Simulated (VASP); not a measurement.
# SrCrF6 (P1) in VASP: single point with r2SCAN+U

Aim: the single point of SrCrF6 with r2SCAN+U.

Program: VASP 6.6.1. These are calculated values, not measurements. Logs are shortened: lines on timing, memory, paths and dates and some standing lists are left out, and cuts for length are marked.

## (1) The cell of the first run

The typed cell holds 8 atoms: a = 4.950 Å, b = 4.826 Å, c = 4.763 Å, α = 99.88°, β = 98.11°, γ = 97.42°.

## (2) Single point, r2SCAN+U

File POSCAR:

```
SrCrF6
1.0
    3.7140330000      2.1628750000      2.4566890000
   -3.6311040000      2.1648020000      2.3272530000
    0.0431340000     -4.1883370000      2.2680700000
Sr F Cr
1 6 1
Direct
    0.4978930000      0.4999810000      0.4926960000
    0.2570290000      0.8952820000      0.2553370000
    0.2595640000      0.2561940000      0.8986340000
    0.8946770000      0.2627120000      0.2590950000
    0.7362870000      0.0988790000      0.7412830000
    0.1155850000      0.7362580000      0.7355380000
    0.7422400000      0.7482390000      0.1126790000
    0.9986590000      0.9916710000      0.9947500000
```

File INCAR.step1:

```
SYSTEM = SrCrF6
PREC = Accurate
ENCUT = 520
ISMEAR = -5
SIGMA = 0.1
LREAL = .FALSE.
LASPH = .TRUE.
NELM = 150
LMAXMIX = 4
LDAU = .TRUE.
LDAUTYPE = 2
LDAUL = -1 -1 2
LDAUU = 0 0 1.47
LDAUJ = 0 0 0
GGA = PE
ALGO = Normal
EDIFF = 1E-4
LWAVE = .TRUE.
LCHARG = .FALSE.
```

File INCAR.step2:

```
SYSTEM = SrCrF6
PREC = Accurate
ENCUT = 520
EDIFF = 1E-6
ISMEAR = -1
SIGMA = 0.1
LREAL = .FALSE.
LASPH = .TRUE.
NELM = 150
ALGO = Normal
ISIF = 2
LWAVE = .FALSE.
LCHARG = .FALSE.
LMAXMIX = 4
LDAU = .TRUE.
LDAUTYPE = 2
LDAUL = -1 -1 2
LDAUU = 0 0 1.47
LDAUJ = 0 0 0
LDAUPRINT = 1
METAGGA = R2SCAN
LMIXTAU = .TRUE.
LORBIT = 10
ISTART = 1
```

File KPOINTS:

```
Automatic mesh
0
Gamma
  4 4 4
  0.5 0 0
```

Potentials or basis: VASP PAW PBE potentials, release 64 (Sr_sv, F, Cr_pv).

Command:

```
$ cat potpaw_PBE.64/Sr_sv/POTCAR potpaw_PBE.64/F/POTCAR potpaw_PBE.64/Cr_pv/POTCAR > POTCAR
$ cp INCAR.step1 INCAR
$ mpirun -np 1 vasp_std > vasp.out
$ cp INCAR.step2 INCAR
$ mpirun -np 1 vasp_std > vasp.out
```

OUTCAR:

```text
SYSTEM = SrCrF6
   PREC = Accurate
   ENCUT = 520
   EDIFF = 1E-6
   ISMEAR = -1
   LREAL = .FALSE.
   LASPH = .TRUE.
   NELM = 150
   ISIF = 2
   METAGGA = R2SCAN
   LORBIT = 10
   ISTART = 1

 ion  position               nearest neighbor table
   1  0.498  0.500  0.493-   6 2.63   7 2.68   4 2.68   2 2.70   5 2.74   3 2.75   3 2.89   5 2.95
                             2 2.97   7 3.00   4 3.03   6 3.10   8 3.51   8 3.54
   2  0.257  0.895  0.255-   8 1.82   1 2.70   1 2.97
   3  0.260  0.256  0.899-   8 1.86   1 2.75   1 2.89
   4  0.895  0.263  0.259-   8 1.83   1 2.68   1 3.03
   5  0.736  0.099  0.741-   8 1.83   1 2.74   1 2.95
   6  0.116  0.736  0.736-   8 1.80   1 2.63   1 3.10
   7  0.742  0.748  0.113-   8 1.83   1 2.68   1 3.00
   8  0.999  0.992  0.995-   6 1.80   2 1.82   7 1.83   4 1.83   5 1.83   3 1.86   1 3.51   1 3.54

  LATTYP: Found a triclinic cell.
 ALAT       =     4.8257010355
 B/A-ratio  =     1.5223234035
 C/A-ratio  =     0.9870503582
 COS(alpha) =     0.0176745657
 COS(beta)  =     0.1716349654
 COS(gamma) =     0.7439548271

  Lattice vectors:

 A1 = (   3.6311040000,  -2.1648020000,  -2.3272530000)
 A2 = (   7.3451370000,  -0.0019270000,   0.1294360000)
 A3 = (   0.0431340000,  -4.1883370000,   2.2680700000)

Analysis of symmetry for initial positions (statically):
=====================================================================
 Subroutine PRICEL returns:
 Original cell was already a primitive cell.

 Routine SETGRP: Setting up the symmetry group for a
 triclinic supercell.

 Subroutine GETGRP returns: Found  1 space group operations
 (whereof  1 operations were pure point group operations)
 out of a pool of  2 trial point group operations.

The static configuration has the point symmetry C_1 .

Analysis of symmetry for dynamics (positions and initial velocities):
=====================================================================
 Subroutine PRICEL returns:
 Original cell was already a primitive cell.

 Routine SETGRP: Setting up the symmetry group for a
 triclinic supercell.

[... 183 lines left out ...]
  o =  0.1559  v = -0.5939 -0.4013  0.0089 -0.5737 -0.3962  0.0000  0.0000  0.0000  0.0000  0.0000      0.0000  0.0000  0.0000  0.0000  0.0000  0.0000  0.0000  0.0000  0.0000  0.0000
  o =  0.3443  v = -0.0889 -0.6900 -0.0014  0.0819  0.7136  0.0000  0.0000  0.0000  0.0000  0.0000      0.0000  0.0000  0.0000  0.0000  0.0000  0.0000  0.0000  0.0000  0.0000  0.0000
  o =  0.3443  v =  0.0000  0.0000  0.0000  0.0000  0.0000 -0.0889 -0.6900 -0.0014  0.0819  0.7136      0.0000  0.0000  0.0000  0.0000  0.0000  0.0000  0.0000  0.0000  0.0000  0.0000
  o =  0.3558  v =  0.0000  0.0000  0.0000  0.0000  0.0000 -0.6895  0.0850  0.0235  0.7138 -0.0855      0.0000  0.0000  0.0000  0.0000  0.0000  0.0000  0.0000  0.0000  0.0000  0.0000
  o =  0.3558  v = -0.6895  0.0850  0.0235  0.7138 -0.0855  0.0000  0.0000  0.0000  0.0000  0.0000      0.0000  0.0000  0.0000  0.0000  0.0000  0.0000  0.0000  0.0000  0.0000  0.0000
  o =  0.9311  v =  0.0000  0.0000  0.0000  0.0000  0.0000 -0.0137 -0.0118 -0.9995  0.0190 -0.0173      0.0000  0.0000  0.0000  0.0000  0.0000  0.0000  0.0000  0.0000  0.0000  0.0000
  o =  0.9311  v = -0.0137 -0.0118 -0.9995  0.0190 -0.0173  0.0000  0.0000  0.0000  0.0000  0.0000      0.0000  0.0000  0.0000  0.0000  0.0000  0.0000  0.0000  0.0000  0.0000  0.0000

 number of electron      64.0000005 magnetization

 Free energy of the ion-electron system (eV)
  ---------------------------------------------------
  ext. energy  EPLUGINS =         0.00000000
  ---------------------------------------------------
  free energy    TOTEN  =       -72.18785585 eV

  energy without entropy =      -72.17395971  energy(sigma->0) =      -72.18090778

 E-fermi :   0.9794     XC(G=0): -10.0287

 val. band max:        0.5192674970   @ k =   0.1250   0.0000   0.0000
 cond. band min:       1.4683409538   @ k =   0.1250   0.0000   0.0000
 fundamental gap:      0.9490734568
 Fermi energy:         0.9794176092

 k-point     1 :       0.1250    0.0000    0.0000
  band No.  band energies     occupation
      1     -45.8516      2.00000
      2     -45.7247      2.00000
      3     -44.8324      2.00000
      4     -34.5526      2.00000
      5     -24.0076      2.00000
      6     -23.4241      2.00000
[... 973 lines left out ...]
     37       3.9899      0.00000
     38       7.2606      0.00000

 [... further k-points ...]

------------------------ aborting loop because EDIFF is reached ----------------------------------------

  FORCE on cell =-STRESS in cart. coord.  units (eV):
  Direction    XX          YY          ZZ          XY          YZ          ZX
  --------------------------------------------------------------------------------------
  -------------------------------------------------------------------------------------
  Total       -3.4763705     -3.4872020      0.0922314     -0.3881390     -0.9192396     -0.5607520
  in kB      -50.8190883    -50.9774272      1.3482786     -5.6739837    -13.4378427     -8.1973152
  external PRESSURE =     -33.4827456 kB  Pullay stress =       0.0000000 kB

 VOLUME and BASIS-vectors are now :
 -----------------------------------------------------------------------------
  energy-cutoff  :      520.00
  volume of cell :      109.60
      direct lattice vectors                 reciprocal lattice vectors
     3.714033000  2.162875000  2.456689000     0.133734203  0.076058365  0.137910017
    -3.631104000  2.164802000  2.327253000    -0.138640699  0.075891742  0.142782330
     0.043134000 -4.188337000  2.268070000    -0.002597522 -0.160255650  0.145016411

 POSITION                                       TOTAL-FORCE (eV/Angst)
 -----------------------------------------------------------------------------------
      0.05496      0.09566      3.50422         0.041125     -0.003861     -0.129084
     -2.28523      1.42459      3.29411         0.092940     -0.214231      0.683329
      0.07252     -2.64777      3.27206        -0.147380     -0.213315      0.354072
      2.38010      1.41862      3.39699         0.050391      0.000656      0.683995
      2.40753     -1.29819      3.72023         0.250992      0.154345     -0.648313
     -2.21242     -1.23683      3.66567         0.082978      0.079753     -0.875530
      0.04463      2.75322      3.82036         0.206645      0.121661     -0.733923
      0.15110      0.14040      7.01743        -0.577691      0.074992      0.665454
 -----------------------------------------------------------------------------------
    total drift:                               -0.008537      0.008402     -0.006105

  FREE ENERGIE OF THE ION-ELECTRON SYSTEM (eV)
  ---------------------------------------------------
  free  energy   TOTEN  =       -72.1878558487 eV

  energy  without entropy=      -72.1739597056  energy(sigma->0) =      -72.18090778

 total charge

# of ion       s       p       d       tot
------------------------------------------
    1        1.981   5.850   0.076   7.907
    2        1.745   4.376   0.000   6.121
    3        1.743   4.370   0.000   6.113
    4        1.745   4.375   0.000   6.119
    5        1.744   4.371   0.000   6.115
    6        1.746   4.376   0.000   6.122
    7        1.744   4.373   0.000   6.117
    8        1.365   6.479   3.839  11.683
--------------------------------------------------
tot         13.814  38.570   3.915  56.298
```

OUTCAR.step1:

```text
SYSTEM = SrCrF6
   PREC = Accurate
   ENCUT = 520
   ISMEAR = -5
   LREAL = .FALSE.
   LASPH = .TRUE.
[... 1241 lines left out ...]
     -2.21242     -1.23683      3.66567         0.294259      0.200921     -1.007170
      0.04463      2.75322      3.82036         0.189222     -0.145651     -0.891807
      0.15110      0.14040      7.01743        -0.544216      0.080161      0.631074
 -----------------------------------------------------------------------------------
    total drift:                               -0.002133     -0.001525     -0.003600

  FREE ENERGIE OF THE ION-ELECTRON SYSTEM (eV)
  ---------------------------------------------------
  free  energy   TOTEN  =       -43.2836406939 eV

  energy  without entropy=      -43.2836406939  energy(sigma->0) =      -43.28364069
```

OSZICAR.step1:

```text
N       E                     dE             d eps       ncg     rms          rms(c)
DAV:   1     0.662892404694E+03    0.66289E+03   -0.36119E+04  2432   0.170E+03
DAV:   2    -0.187126769806E+01   -0.66476E+03   -0.64870E+03  3092   0.453E+02
DAV:   3    -0.518043255953E+02   -0.49933E+02   -0.49445E+02  2912   0.135E+02
DAV:   4    -0.533631614980E+02   -0.15588E+01   -0.15345E+01  3904   0.194E+01
DAV:   5    -0.534010595035E+02   -0.37898E-01   -0.37812E-01  3234   0.238E+00    0.342E+01
DAV:   6    -0.468042876678E+02    0.65968E+01   -0.65996E+01  3118   0.691E+01    0.253E+01
DAV:   7    -0.444682586473E+02    0.23360E+01   -0.26049E+01  2736   0.694E+01    0.151E+01
DAV:   8    -0.432926756204E+02    0.11756E+01   -0.27658E+00  3704   0.152E+01    0.117E+01
DAV:   9    -0.432628986467E+02    0.29777E-01   -0.26272E-01  2844   0.299E+00    0.105E+01
DAV:  10    -0.432906912929E+02   -0.27793E-01   -0.24053E-01  3574   0.451E+00    0.782E+00
DAV:  11    -0.432870107294E+02    0.36806E-02   -0.44141E-02  3186   0.160E+00    0.322E+00
DAV:  12    -0.432842245493E+02    0.27862E-02   -0.36254E-02  2814   0.141E+00    0.162E+00
DAV:  13    -0.432836171594E+02    0.60739E-03   -0.44540E-03  2916   0.478E-01    0.352E-01
DAV:  14    -0.432836406939E+02   -0.23535E-04   -0.28835E-04  2480   0.145E-01
   1 F= -.43283641E+02 E0= -.43283641E+02  d E =0.000000E+00
```

It took 5.5 min on 1 thread of Intel Xeon Platinum 8488C (Sapphire Rapids), shared host; peak memory 0.3 GiB.

What came out:

| Quantity | Value |
| --- | --- |
| Free energy | -72.1879 eV |
| Pressure | -3.3 GPa |
| Largest force | 0.884 eV/Å |
| Band gap on the k mesh | 0.95 eV |
| Valence electrons inside the program's atomic spheres | Sr 7.91; F 6.12, 6.11 (each value once); Cr 11.68 |

Forces in eV/Å, atoms in the order of the input:
```
Sr   0.041 -0.004 -0.129
F    0.093 -0.214  0.683
F   -0.147 -0.213  0.354
F    0.050  0.001  0.684
F    0.251  0.154 -0.648
F    0.083  0.080 -0.876
F    0.207  0.122 -0.734
Cr  -0.578  0.075  0.665
```

Stress tensor (GPa, compression positive):
```
-5.08 -0.57 -0.82
-0.57 -5.10 -1.34
-0.82 -1.34  0.13
```

Eigenvalues of the final occupation matrices:
```
    site  spin  trace               eigenvalues
site 8 d     1   1.94  0.15 0.16 0.34 0.36 0.93
site 8 d     2   1.94  0.15 0.16 0.34 0.36 0.93
```

Caveat: the stress differs along the axes, from -5 to 0 GPa; the PAW data sets were made with another functional, which shifts forces and pressure a little; a shifted mesh leaves out Γ, where band edges can lie; the run has no spin polarisation. Spin polarisation is off, so any magnetic state and its effect on volume and gap are missing.
